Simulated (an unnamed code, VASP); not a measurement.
**MoS2 (2H-MoS2 6 layers, 2H (AA')): VASP beside the unnamed code**

One calculation is typed for both programs; each brings its own data sets. How far apart do they land? Of the first pair: The structure shown is the start of the unnamed-code relaxation below; VASP solves that cell, so the two are compared at the walk's first step.

Calculated with the unnamed code; plane waves, with VASP 6.6.1 beside it; PBE with D3(BJ).

## 1. The structure

The cell holds 18 atoms: 12 S and 6 Mo. Its edges and angles: a = 3.180 Å, b = 3.180 Å, c = 100.176 Å, α = 90.0°, β = 90.0°, γ = 120.0°. Vacuum lies along c.

## 2. The unnamed code: relaxation, PBE with D3(BJ)

The unnamed code runs on its default PAW (the set named soft_2) files.

The two programs are compared at the cell with which this relaxation starts, whose forces are those of its first step.

File input.yaml:

```yaml
crystal:
  lattice:
    - [3.18, 0.0, 0.0]
    - [-1.59, 2.753960784, 0.0]
    - [0.0, 0.0, 100.175586432]
  atoms:
    - { symbol: S, position: [0.3333333333, 0.6666666667, 0.327425086] }
    - { symbol: Mo, position: [0.0, 0.0, 0.3437094815] }
    - { symbol: S, position: [0.3333333333, 0.6666666667, 0.359993877] }
    - { symbol: S, position: [0.0, 0.0, 0.3899412934] }
    - { symbol: Mo, position: [0.3333333333, 0.6666666667, 0.4062256889] }
    - { symbol: S, position: [0.0, 0.0, 0.4225100844] }
    - { symbol: S, position: [0.3333333333, 0.6666666667, 0.4524575008] }
    - { symbol: Mo, position: [0.0, 0.0, 0.4687418963] }
    - { symbol: S, position: [0.3333333333, 0.6666666667, 0.4850262918] }
    - { symbol: S, position: [0.0, 0.0, 0.5149737082] }
    - { symbol: Mo, position: [0.3333333333, 0.6666666667, 0.5312581037] }
    - { symbol: S, position: [0.0, 0.0, 0.5475424992] }
    - { symbol: S, position: [0.3333333333, 0.6666666667, 0.5774899156] }
    - { symbol: Mo, position: [0.0, 0.0, 0.5937743111] }
    - { symbol: S, position: [0.3333333333, 0.6666666667, 0.6100587066] }
    - { symbol: S, position: [0.0, 0.0, 0.640006123] }
    - { symbol: Mo, position: [0.3333333333, 0.6666666667, 0.6562905185] }
    - { symbol: S, position: [0.0, 0.0, 0.672574914] }
  periodic: [true, true, false]
kpoints:
  mp_grid: { grid: [12, 12, 1] }
hamiltonian:
  xc: pbe
  dispersion: d3bj
scf:
  occupations: { method: fermi_dirac, width: 0.05 }
  convergence: { dr2_threshold: 1.0e-09 }
relax:
  f_tol: 0.004
  max_steps: 90
  cell: {}
output:
  write_potential: true
  write_density: true
  volumetric_format: npy
```

The run is started by

```bash
$ dft run input.yaml --threads 4 --pin off --max-ram 16384MiB --backend cpu --events-out ev --progress --plain --runs-dir out
```

Numbers of over 12 decimals in the logs are rounded to 6 here.

What it wrote:

```text
Warning: relax.cell: scf.convergence.dr2_threshold = 1e-9 eV is looser than the 9.05896067455e-11 eV advised for a relaxation that steers and ends on the stress (1e-10 eV for each atom of the cell: 18, times the square of relax.cell.stress_2d_tol = 0.05 N/m over 44.6 Å (the atoms' height at the walk's start and 5 Å past either face), 1.122e-2 GPa, over a crystal's default 0.05). What an SCF threshold leaves in a stress goes as its square root, and in the free energy as the threshold itself, and one threshold admits the most on a small cell: [figures from the program's tests cut] Set scf.convergence.dr2_threshold to 9.05896067455e-11 eV or tighter. [rest of the remark cut]
Engine: dft, aarch64-unknown-linux-gnu
Pseudopotentials: kind: paw
Pseudopotential: S, paw, valence charge 6, recommended cutoff 420 eV (normal), S.paw
Pseudopotential: Mo, paw, valence charge 14, recommended cutoff 420 eV (normal), Mo.paw
Functional definition: PBE
  parameter kappa = 0.804
  parameter beta = 0.066725
  exchange = pbe_x(kappa = kappa, mu = beta*pi^2/3)
  correlation = pbe_c(beta = beta)
Crystal: 18 atoms, lattice volume = 877.297 Å³
Basis set: ecut = 420 eV, 17243 PW (Γ), exchange–correlation on 48×48×1350 points (8 copies of the dense FFT grid, shifted against one another)
Bands: 96, of which v1, the nominal top of the filled ones, is band 78 counted from 1 (77 counted from 0)
Symmetry: 12 space group operations
Space group: P-3m1 (ITA 164), of the structure as read, at distance tolerance 9.6e-5 Å
k-points: 19 of 144
Non-local potential: S, projectors of the file, l = 0: 2, l = 1: 2, l = 2: 2
Non-local potential: Mo, projectors of the file, l = 0: 3, l = 1: 2, l = 2: 2, l = 3: 1
PAW form: soft (Blöchl's): semilocal exchange-correlation on the pseudo side does not see the compensation charge
PAW one-centre angular grid: S, 110 points (default); XC on 64 Gauss nodes
PAW one-centre angular grid: Mo, 590 points (default); XC on 64 Gauss nodes
Initial density: superposition of atomic densities (neutral atoms: chi_scale 0, normalization atom), corrected by the library's trained network
Initial wavefunctions: pseudopotential atomic-orbital guess
Functional: x = pbe(κ = 0.804, μ = 0.219515), c = pbe(β = 0.066725)
SCF iter   1: F=—  HF=-40583.294179 eV  |F-HF|=—  |Δ(HF+E_count)|=         —  Δρ=3.37e-3  dr2=1.47e-1  ethr=1.77e-3  ⟨swp⟩=11.1  Hψ=11307  notcnv=0
preconditioner: auto → Resta (q_TF=auto, 2.046 Å⁻¹)  ε∞=4.0  [insulator: Δε(μ)=0.938 eV  Ē_g=7.469 eV  σ=0.050 eV  W_gap=1.00  n_scr=64 (ndim 8)  ℏωp=13.0 eV  f_vac=0.620  D(μ)=0.00/eV (n_scr^D=0)  ε∞_Penn≈4.0  vacuum switching on, ρ_ref=4.0e-3 e/Å³]
SCF iter   2: F=—  HF=-40583.325935 eV  |F-HF|=—  |Δ(HF+E_count)|=   3.18e-2  Δρ=2.21e-3  dr2=1.04e-1  ethr=9.43e-5  ⟨swp⟩=3.6  Hψ=4512  notcnv=0  defer=76
SCF iter   3: F=—  HF=-40583.322663 eV  |F-HF|=—  |Δ(HF+E_count)|=   3.27e-3  Δρ=1.45e-3  dr2=6.64e-3  ethr=6.64e-5  ⟨swp⟩=3.0  Hψ=3143  notcnv=0  defer=76
SCF iter   4: F=—  HF=-40583.331708 eV  |F-HF|=—  |Δ(HF+E_count)|=   9.04e-3  Δρ=2.10e-4  dr2=7.55e-4  ethr=4.25e-6  ⟨swp⟩=3.6  Hψ=4357  notcnv=0  defer=76
SCF iter   5: F=—  HF=-40583.331778 eV  |F-HF|=—  |Δ(HF+E_count)|=   6.97e-5  Δρ=8.06e-5  dr2=9.31e-5  ethr=4.84e-7  ⟨swp⟩=2.7  Hψ=3268  notcnv=0  defer=76
SCF iter   6: F=—  HF=-40583.331862 eV  |F-HF|=—  |Δ(HF+E_count)|=   8.39e-5  Δρ=4.03e-5  dr2=1.37e-5  ethr=5.97e-8  ⟨swp⟩=3.4  Hψ=3545  notcnv=0  defer=76
SCF iter   7: F=—  HF=-40583.331879 eV  |F-HF|=—  |Δ(HF+E_count)|=   1.75e-5  Δρ=1.98e-5  dr2=1.10e-5  ethr=8.77e-9  ⟨swp⟩=3.2  Hψ=3887  notcnv=0  defer=76
SCF iter   8: F=—  HF=-40583.331805 eV  |F-HF|=—  |Δ(HF+E_count)|=   7.41e-5  Δρ=8.47e-6  dr2=1.04e-6  ethr=7.05e-9  ⟨swp⟩=3.1  Hψ=3281  notcnv=0  defer=81
SCF iter   9: F=—  HF=-40583.331805 eV  |F-HF|=—  |Δ(HF+E_count)|=   3.13e-8  Δρ=2.63e-6  dr2=8.76e-8  ethr=6.70e-10  ⟨swp⟩=3.3  Hψ=3716  notcnv=0  defer=81
SCF iter  10: F=—  HF=-40583.331805 eV  |F-HF|=—  |Δ(HF+E_count)|=   1.12e-7  Δρ=8.28e-7  dr2=2.13e-8  ethr=5.61e-11  ⟨swp⟩=3.3  Hψ=3989  notcnv=0  defer=81
SCF iter  11: F=—  HF=-40583.331805 eV  |F-HF|=—  |Δ(HF+E_count)|=  4.29e-10  Δρ=8.12e-7  dr2=2.53e-8  ethr=1.37e-11  ⟨swp⟩=3.0  Hψ=3371  notcnv=0  defer=81
SCF iter  12: F=—  HF=-40583.331805 eV  |F-HF|=—  |Δ(HF+E_count)|=   1.18e-9  Δρ=2.58e-7  dr2=2.15e-9  ethr=1.37e-11  ⟨swp⟩=2.5  Hψ=2500  notcnv=0  defer=81
[...]
SCF converged after 5 iterations
Free energy (F): -40583.990764 eV
Harris-Foulkes:  -40583.990764 eV  (|F-HF|=2.10e-9)
Internal energy: -40583.990754 eV  (E = F + TS)
E sigma→0 (E₀):  -40583.990759 eV
Entropy (-TS):   -0.000010 eV (-0.001 meV/atom)
Fermi energy:    -4.844333 eV
--- Per-component energies (eV) ---
  E_band       = -3459.238755
  E_kinetic    = 3942.360078
  E_local      = -3353599.950519  (includes V_loc(G=0)·N_el)
  E_nonlocal   = 1195.512519
  E_hartree    = 1674178.492752
  E_xc         = -2273.672720
  E_vxc        = -2433.670084  (∫ρ·V_xc dr)
  E_paw        = -26409.522992  (= ΣΔE_a)
  E_vpaw       = -920.476924  (= ΣTr[D̂ρ^β])
  E_aug_tail   = 0.000248  (compensation charges beyond the density's cutoff)
  E_ewald      = 1662390.288122
  E_disp       = -7.498242  (pairwise vdW)
  E_smearing   = -0.000010  (= −TS)
  E_closure    = 0.000000  (closes the sum)
  Σ components = -40583.990764   (vs F -40583.990764, Δ=0.00e0)
--- Forces (eV/Å), atoms counted from 1 ---
  atom   1  S      0.00000000     0.00000000     0.00060045
  atom   2  Mo     0.00000000     0.00000000    -0.00005788
  atom   3  S      0.00000000     0.00000000    -0.00045184
  atom   4  S     -0.00000000    -0.00000000     0.00024618
  atom   5  Mo    -0.00000000    -0.00000000     0.00009706
  atom   6  S     -0.00000000    -0.00000000    -0.00013983
  atom   7  S      0.00000000     0.00000000     0.00036913
  atom   8  Mo     0.00000000     0.00000000    -0.00003717
  atom   9  S      0.00000000     0.00000000    -0.00122734
  atom  10  S     -0.00000000    -0.00000000     0.00122734
  atom  11  Mo    -0.00000000    -0.00000000     0.00003717
  atom  12  S     -0.00000000    -0.00000000    -0.00036913
  atom  13  S      0.00000000     0.00000000     0.00013983
  atom  14  Mo     0.00000000     0.00000000    -0.00009706
  atom  15  S      0.00000000     0.00000000    -0.00024618
  atom  16  S     -0.00000000    -0.00000000     0.00045184
  atom  17  Mo    -0.00000000    -0.00000000     0.00005788
  atom  18  S     -0.00000000    -0.00000000    -0.00060045
  max |Σ_I F_I| component: 5.78e-18 eV/Å
--- 2D stress c σ (N/m, compression-positive) ---
        0.045828      -0.000000       0.000000
        0.000000       0.045828       0.000000
        0.000000       0.000000       0.000000
  P = ½ c Tr σ = 0.0458 N/m
--- Band table (eV; the first three rows and the last of 19) ---
  k-point 0: bands = [... 74 lower, -5.6598, -5.4491, -5.3064, -5.2231, -3.1179, -3.1179, -3.1159, -3.1159, ... 14 higher]
  k-point 1: bands = [... 74 lower, -5.7467, -5.5933, -5.4950, -5.4405, -3.2260, -3.2208, -3.2141, -3.2072, ... 14 higher]
  k-point 2: bands = [... 74 lower, -6.1258, -6.0725, -6.0480, -6.0394, -3.7243, -3.6727, -3.5907, -3.4968, ... 14 higher]
  k-point 18: bands = [... 74 lower, -5.9657, -5.9202, -5.8790, -5.8510, -4.1423, -4.1423, -4.1412, -4.1412, ... 14 higher]
  the weakly bound empty levels are not read free of the cell's end (no_gap_told)
--- Relaxed structure (9 steps of the walk, 8 accepted, 1 SCFs on fresh bases) ---
  F+E_penalty+E_count = -40583.99076360 eV   max|allowed force component| = 1.227e-3 eV/Å   (the final SCF, on the basis selected at the relaxed cell)
  cell:  # Å, volume = 860.7961 Å³
    - [3.149952, 0, 0]
    - [-1.574976, 2.727938, 0]
    - [0, 0, 100.175586432]
  atoms:
    - { symbol: S, position: [0.333333, 0.666667, 0.333397] }
    - { symbol: Mo, position: [1.5479672379149802e-17, -5.0885221963063406e-17, 0.349052] }
    - { symbol: S, position: [0.333333, 0.666667, 0.364690] }
    - { symbol: S, position: [1.3801976661470895e-17, -5.0885221963063424e-17, 0.393844] }
    - { symbol: Mo, position: [0.333333, 0.666667, 0.409474] }
    - { symbol: S, position: [1.2275733044390224e-17, -5.088522196306343e-17, 0.425104] }
    - { symbol: S, position: [0.333333, 0.666667, 0.454203] }
    - { symbol: Mo, position: [1.0523243541505614e-17, -5.0885221963063424e-17, 0.469832] }
    - { symbol: S, position: [0.333333, 0.666667, 0.485462] }
    - { symbol: S, position: [8.744207853456665e-18, -5.0885221963063406e-17, 0.514538] }
    - { symbol: Mo, position: [0.333333, 0.666667, 0.530168] }
    - { symbol: S, position: [7.216708149692676e-18, -5.088522196306341e-17, 0.545797] }
    - { symbol: S, position: [0.333333, 0.666667, 0.574896] }
    - { symbol: Mo, position: [5.464583704372825e-18, -5.0885221963063406e-17, 0.590526] }
    - { symbol: S, position: [0.333333, 0.666667, 0.606156] }
    - { symbol: S, position: [3.777267343294268e-18, -5.088522196306341e-17, 0.635310] }
    - { symbol: Mo, position: [0.333333, 0.666667, 0.650948] }
    - { symbol: S, position: [2.2896230705433996e-18, -5.088522196306341e-17, 0.666603] }
```

Run time: 7.4 min. Hardware: 4 threads of Arm Neoverse V1, shared host; peak memory 2.7 GiB.

In the SCF lines HF is the Harris–Foulkes energy and dr2 the Hartree energy of the density residual, in eV; the loop may stop once dr2 is under the threshold and the program's other checks hold. Hψ counts applications of the Hamiltonian.

(Continued in part 2 of 2.)

[Lines on the potential files, build, host, timing and source positions are cut from VASP's logs without a mark.]

[Logs are printed without paths, hosts, clocks, repeated set-up lines and the standing remarks that a program may print on its own settings, such as how far it seeks lower states.]

[Hosts, paths, dates, database ids (printed as entryN), source tags and the programs' standing remarks are cut or masked in the printed files.]

[VASP runs that did not converge can be left out without a line of their own.]
